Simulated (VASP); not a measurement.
OSZICAR of a VASP run on MoSe$_{2}$ (relaxed from the CdI2 structure, space group P-3m1):

OSZICAR:
```
       N       E                     dE             d eps       ncg     rms          rms(c)
DAV:   1     0.107797159816E+03    0.10780E+03   -0.12182E+04  1852   0.120E+03
DAV:   2    -0.594709004202E+02   -0.16727E+03   -0.16490E+03  2273   0.307E+02
DAV:   3    -0.649753493639E+02   -0.55044E+01   -0.53902E+01  2001   0.514E+01
DAV:   4    -0.650359013749E+02   -0.60552E-01   -0.60478E-01  2203   0.516E+00
DAV:   5    -0.650363009270E+02   -0.39955E-03   -0.39951E-03  2032   0.418E-01    0.198E+01
DAV:   6    -0.593296423789E+02    0.57067E+01   -0.14977E+01  1812   0.289E+01    0.570E+00
DAV:   7    -0.563883595805E+02    0.29413E+01   -0.68384E+00  1777   0.145E+01    0.386E+00
DAV:   8    -0.559176966538E+02    0.47066E+00   -0.11690E+00  1795   0.699E+00    0.156E+00
DAV:   9    -0.561238312691E+02   -0.20613E+00   -0.59224E-01  1708   0.459E+00    0.771E-01
DAV:  10    -0.561553239209E+02   -0.31493E-01   -0.14608E-01  1726   0.238E+00    0.182E-01
DAV:  11    -0.561643001862E+02   -0.89763E-02   -0.11041E-02  1752   0.736E-01    0.113E-01
DAV:  12    -0.561638427529E+02    0.45743E-03   -0.64048E-04  1781   0.248E-01    0.691E-02
DAV:  13    -0.561644714075E+02   -0.62865E-03   -0.59812E-04  1791   0.164E-01    0.259E-02
DAV:  14    -0.561648399459E+02   -0.36854E-03   -0.55681E-04  1706   0.164E-01    0.164E-02
DAV:  15    -0.561647872156E+02    0.52730E-04   -0.81624E-05  1814   0.766E-02    0.117E-02
DAV:  16    -0.561648634917E+02   -0.76276E-04   -0.44948E-05  1710   0.461E-02    0.624E-03
DAV:  17    -0.561648738042E+02   -0.10313E-04   -0.18605E-05  1743   0.270E-02    0.184E-03
DAV:  18    -0.561648742388E+02   -0.43459E-06   -0.59107E-07   854   0.741E-03
   1 F= -.56164874E+02 E0= -.56164582E+02  d E =-.561649E+02
       N       E                     dE             d eps       ncg     rms          rms(c)
DAV:   1    -0.561661227774E+02   -0.12490E-02   -0.34495E-02  1774   0.170E+00    0.247E-01
DAV:   2    -0.561656416325E+02    0.48114E-03   -0.12810E-02  1737   0.735E-01    0.135E-01
DAV:   3    -0.561651499180E+02    0.49171E-03   -0.29857E-03  1741   0.268E-01    0.401E-02
DAV:   4    -0.561651330544E+02    0.16864E-04   -0.26615E-04  1718   0.120E-01    0.264E-02
DAV:   5    -0.561651200914E+02    0.12963E-04   -0.54587E-05  1751   0.536E-02    0.130E-02
DAV:   6    -0.561651291261E+02   -0.90347E-05   -0.50749E-05  1713   0.450E-02    0.487E-03
DAV:   7    -0.561651325097E+02   -0.33837E-05   -0.63756E-06  1696   0.186E-02    0.219E-03
DAV:   8    -0.561651316592E+02    0.85058E-06   -0.14219E-06   853   0.843E-03
   2 F= -.56165132E+02 E0= -.56164842E+02  d E =-.257420E-03
       N       E                     dE             d eps       ncg     rms          rms(c)
DAV:   1    -0.561744122113E+02   -0.92797E-02   -0.30974E-01  1782   0.509E+00    0.736E-01
DAV:   2    -0.561703219847E+02    0.40902E-02   -0.11788E-01  1745   0.222E+00    0.422E-01
DAV:   3    -0.561655741908E+02    0.47478E-02   -0.28305E-02  1741   0.828E-01    0.121E-01
DAV:   4    -0.561654379397E+02    0.13625E-03   -0.24732E-03  1718   0.370E-01    0.783E-02
DAV:   5    -0.561653470416E+02    0.90898E-04   -0.46528E-04  1743   0.159E-01    0.378E-02
DAV:   6    -0.561654455229E+02   -0.98481E-04   -0.43902E-04  1712   0.135E-01    0.139E-02
DAV:   7    -0.561654779348E+02   -0.32412E-04   -0.56344E-05  1715   0.561E-02    0.647E-03
DAV:   8    -0.561654756944E+02    0.22404E-05   -0.10912E-05  1739   0.235E-02    0.275E-03
DAV:   9    -0.561654794098E+02   -0.37154E-05   -0.56809E-06  1670   0.175E-02    0.111E-03
DAV:  10    -0.561654792103E+02    0.19954E-06   -0.30639E-07   853   0.425E-03
   3 F= -.56165479E+02 E0= -.56165201E+02  d E =-.604971E-03
       N       E                     dE             d eps       ncg     rms          rms(c)
DAV:   1    -0.561656559392E+02   -0.17653E-03   -0.14582E-02  1700   0.855E-01    0.908E-02
DAV:   2    -0.561656250428E+02    0.30896E-04   -0.93652E-04  1740   0.175E-01    0.510E-02
DAV:   3    -0.561656317158E+02   -0.66730E-05   -0.19323E-04  1912   0.897E-02    0.205E-02
DAV:   4    -0.561656283885E+02    0.33273E-05   -0.44488E-05  1760   0.370E-02    0.743E-03
DAV:   5    -0.561656298077E+02   -0.14193E-05   -0.24652E-06  1421   0.117E-02    0.211E-03
DAV:   6    -0.561656303070E+02   -0.49925E-06   -0.80866E-07   853   0.787E-03
   4 F= -.56165630E+02 E0= -.56165349E+02  d E =-.151097E-03
       N       E                     dE             d eps       ncg     rms          rms(c)
DAV:   1    -0.561656916257E+02   -0.61818E-04   -0.12565E-02  1700   0.794E-01    0.846E-02
DAV:   2    -0.561656672662E+02    0.24359E-04   -0.79833E-04  1738   0.162E-01    0.473E-02
DAV:   3    -0.561656727440E+02   -0.54778E-05   -0.16253E-04  1904   0.826E-02    0.189E-02
DAV:   4    -0.561656700989E+02    0.26451E-05   -0.38152E-05  1768   0.342E-02    0.691E-03
DAV:   5    -0.561656714457E+02   -0.13467E-05   -0.20146E-06  1219   0.105E-02    0.199E-03
DAV:   6    -0.561656718385E+02   -0.39281E-06   -0.64281E-07   853   0.693E-03
   5 F= -.56165672E+02 E0= -.56165389E+02  d E =-.192628E-03
       N       E                     dE             d eps       ncg     rms          rms(c)
DAV:   1    -0.561661895045E+02   -0.51806E-03   -0.17867E-02  1700   0.109E+00    0.130E-01
DAV:   2    -0.561659912502E+02    0.19825E-03   -0.57541E-03  1772   0.437E-01    0.989E-02
DAV:   3    -0.561657945521E+02    0.19670E-03   -0.12745E-03  1774   0.190E-01    0.290E-02
DAV:   4    -0.561657901100E+02    0.44421E-05   -0.12328E-04  1747   0.795E-02    0.963E-03
DAV:   5    -0.561657930646E+02   -0.29546E-05   -0.19308E-05  1740   0.328E-02    0.593E-03
DAV:   6    -0.561657945469E+02   -0.14823E-05   -0.84784E-06  1698   0.203E-02    0.286E-03
DAV:   7    -0.561657956768E+02   -0.11299E-05   -0.16975E-06   862   0.100E-02    0.953E-04
DAV:   8    -0.561657954146E+02    0.26224E-06   -0.44715E-07   853   0.505E-03
   6 F= -.56165795E+02 E0= -.56165511E+02  d E =-.123576E-03
       N       E                     dE             d eps       ncg     rms          rms(c)
DAV:   1    -0.561696230956E+02   -0.38274E-02   -0.16059E-01  1700   0.328E+00    0.389E-01
DAV:   2    -0.561677748492E+02    0.18482E-02   -0.51025E-02  1780   0.130E+00    0.291E-01
DAV:   3    -0.561660939865E+02    0.16809E-02   -0.11047E-02  1774   0.560E-01    0.868E-02
DAV:   4    -0.561660372671E+02    0.56719E-04   -0.10918E-03  1739   0.237E-01    0.287E-02
DAV:   5    -0.561660625213E+02   -0.25254E-04   -0.16738E-04  1747   0.975E-02    0.174E-02
DAV:   6    -0.561660807584E+02   -0.18237E-04   -0.78133E-05  1715   0.621E-02    0.851E-03
DAV:   7    -0.561660895092E+02   -0.87508E-05   -0.15974E-05  1706   0.303E-02    0.287E-03
DAV:   8    -0.561660896090E+02   -0.99807E-07   -0.31927E-06  1291   0.138E-02
   7 F= -.56166090E+02 E0= -.56165802E+02  d E =-.417771E-03
       N       E                     dE             d eps       ncg     rms          rms(c)
DAV:   1    -0.561802268226E+02   -0.14137E-01   -0.63846E-01  1702   0.653E+00    0.771E-01
DAV:   2    -0.561727033662E+02    0.75235E-02   -0.19935E-01  1781   0.258E+00    0.566E-01
DAV:   3    -0.561663782904E+02    0.63251E-02   -0.41977E-02  1774   0.109E+00    0.172E-01
DAV:   4    -0.561661323256E+02    0.24596E-03   -0.42309E-03  1740   0.468E-01    0.564E-02
DAV:   5    -0.561662305125E+02   -0.98187E-04   -0.67571E-04  1747   0.194E-01    0.342E-02
DAV:   6    -0.561663047438E+02   -0.74231E-04   -0.32811E-04  1713   0.127E-01    0.168E-02
DAV:   7    -0.561663423394E+02   -0.37596E-04   -0.63107E-05  1707   0.604E-02    0.549E-03
DAV:   8    -0.561663448272E+02   -0.24877E-05   -0.11523E-05  1713   0.263E-02    0.242E-03
DAV:   9    -0.561663469840E+02   -0.21568E-05   -0.27512E-06   953   0.120E-02    0.986E-04
DAV:  10    -0.561663466592E+02    0.32477E-06   -0.24256E-07   853   0.407E-03
   8 F= -.56166347E+02 E0= -.56166062E+02  d E =-.674821E-03
```

**Question.** Which electronic solver shows in the log?

**Answer.** It is blocked Davidson (ALGO = Normal, or the opening steps of other solvers). The INCAR had ALGO = Normal.

**Question.** Can the final energy be trusted as converged?

**Answer.** Self-consistency was reached. It stopped with EDIFF = 1E-6, NELM = 100, NSW = 60 and EDIFFG = -0.02 after 8 ionic steps (r2SCAN meta-GGA, plane waves, VASP's PBE PAW potentials (set 64)).

The structure was generated: MoSe2 was put into the CdI2 type (P-3m1), which need not be its known phase. This run relaxes it. Symmetry was kept, so distortions that lower it aren't found. The start is the result of an earlier pass.
